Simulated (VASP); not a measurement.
All values below come from LDA (Ceperley-Alder, Perdew-Zunger), VASP's LDA PAW potentials (set 64) (plane waves; VASP).

The input files of a VASP run:

KPOINTS:
```
k-points along high-symmetry lines
8
Line-mode
Reciprocal
  0.000000   0.000000   0.000000 ! GAMMA
 -0.500000   0.500000   0.000000 ! Y

 -0.500000   0.500000   0.000000 ! Y
 -0.266052   0.733948   0.000000 ! C_0

  0.266052   0.266052   0.000000 ! SIGMA_0
  0.000000   0.000000   0.000000 ! GAMMA

  0.000000   0.000000   0.000000 ! GAMMA
  0.000000   0.000000   0.500000 ! Z

  0.000000   0.000000   0.500000 ! Z
  0.266052   0.266052   0.500000 ! A_0

 -0.266052   0.733948   0.500000 ! E_0
 -0.500000   0.500000   0.500000 ! T

 -0.500000   0.500000   0.500000 ! T
 -0.500000   0.500000   0.000000 ! Y

  0.000000   0.000000   0.000000 ! GAMMA
  0.000000   0.500000   0.000000 ! S

  0.000000   0.500000   0.000000 ! S
  0.000000   0.500000   0.500000 ! R

  0.000000   0.500000   0.500000 ! R
  0.000000   0.000000   0.500000 ! Z

  0.000000   0.000000   0.500000 ! Z
 -0.500000   0.500000   0.500000 ! T
```

**POSCAR**
```
HfGe2
1
    1.8685246671    -7.3173930009     0.0000000000
    1.8685246671     7.3173930009     0.0000000000
    0.0000000000     0.0000000000     3.7167266275
Ge Hf
4 2
Direct
  0.9391206057   0.0608793943   0.2500000000
  0.0608793943   0.9391206057   0.7500000000
  0.2498819747   0.7501180253   0.2500000000
  0.7501180253   0.2498819747   0.7500000000
  0.6046227269   0.3953772731   0.2500000000
  0.3953772731   0.6046227269   0.7500000000
```

### INCAR
```
SYSTEM = HfGe2
PREC = Accurate; ENCUT = 400; LREAL = .FALSE.
LASPH = .TRUE.; ICHARG = 11
EDIFF = 1E-7; NELM = 100; ALGO = Normal
LMAXMIX = 6
ISMEAR = 0; SIGMA = 0.05
LWAVE = .FALSE.; LCHARG = .FALSE.; LORBIT = 11
```

POTCAR, in this order: Ge_d Hf_pv (LDA.64 set). Program: vasp_std. Read from the step before: CHGCAR.

What VASP printed:

File OSZICAR:
```
       N       E                     dE             d eps       ncg     rms          rms(c)
DAV:   1     0.723241907286E+03    0.72324E+03   -0.31940E+04  9835   0.377E+03
DAV:   2     0.860083493114E+02   -0.63723E+03   -0.62207E+03  7920   0.843E+02
DAV:   3    -0.347650744355E+02   -0.12077E+03   -0.11717E+03  8700   0.216E+02
DAV:   4    -0.429700530095E+02   -0.82050E+01   -0.80222E+01  9795   0.579E+01
DAV:   5    -0.431717677457E+02   -0.20171E+00   -0.20080E+00  9686   0.962E+00
DAV:   6    -0.431779674657E+02   -0.61997E-02   -0.61961E-02  9995   0.145E+00
DAV:   7    -0.431781880283E+02   -0.22056E-03   -0.22053E-03  9918   0.272E-01
DAV:   8    -0.431781985638E+02   -0.10536E-04   -0.10536E-04 10328   0.582E-02
DAV:   9    -0.431781991087E+02   -0.54495E-06   -0.54497E-06  9470   0.131E-02
DAV:  10    -0.431781991427E+02   -0.33944E-07   -0.33882E-07  8392   0.326E-03
   1 F= -.43178199E+02 E0= -.43176338E+02  d E =-.372176E-02
```

File OUTCAR:
```
 val. band max:        7.6577852578   @ k =  -0.2857   0.2857   0.5000

 cond. band min:       7.7017162964   @ k =  -0.2995   0.7005   0.0000



 k-point     1 :       0.0000    0.0000    0.0000
  band No.  band energies     occupation
      1     -23.2194      2.00000
      2     -23.1511      2.00000
      3     -23.1370      2.00000
      4     -23.1168      2.00000
      5     -23.1099      2.00000
      6     -23.0898      2.00000
      7     -17.3225      2.00000
      8     -17.3175      2.00000
      9     -17.2678      2.00000
     10     -17.2093      2.00000
     11     -17.1858      2.00000
     12     -17.1813      2.00000
     13     -17.1687      2.00000
     14     -17.1252      2.00000
     15     -17.1203      2.00000
     16     -17.1080      2.00000
     17     -17.1075      2.00000
     18     -17.0928      2.00000
     19     -17.0855      2.00000
     20     -17.0718      2.00000
     21     -17.0660      2.00000
     22     -17.0093      2.00000
     23     -16.9968      2.00000
     24     -16.9958      2.00000
     25     -16.9514      2.00000
     26     -16.9117      2.00000
     27      -5.6842      2.00000
     28      -3.6344      2.00000
     29      -1.5896      2.00000
     30       3.2403      2.00000
     31       4.6404      2.00000
     32       4.6515      2.00000
     33       4.6538      2.00000
     34       4.6677      2.00000
     35       5.2977      2.00000
     36       5.4763      2.00000
     37       5.5269      2.00000
     38       7.4963      2.00000
     39       9.2009      0.00000
     40       9.4280      0.00000
     41       9.5569      0.00000
     42       9.6839      0.00000
     43       9.8936      0.00000
     44       9.9576      0.00000
     45      10.1494      0.00000

 k-point     2 :      -0.0714    0.0714    0.0000
  band No.  band energies     occupation
      1     -23.2190      2.00000
      2     -23.1510      2.00000
      3     -23.1371      2.00000
      4     -23.1168      2.00000
...
```

The density is held fixed in this step, so its total energy and stress have no physical meaning. Unless said otherwise, spin-orbit coupling is left out, though it shifts the bands of the heavy elements here.

The structure was generated: HfGe2 was put into the C49 type (Cmcm), which need not be its known phase. It was relaxed first, which changed the volume by -6 %.
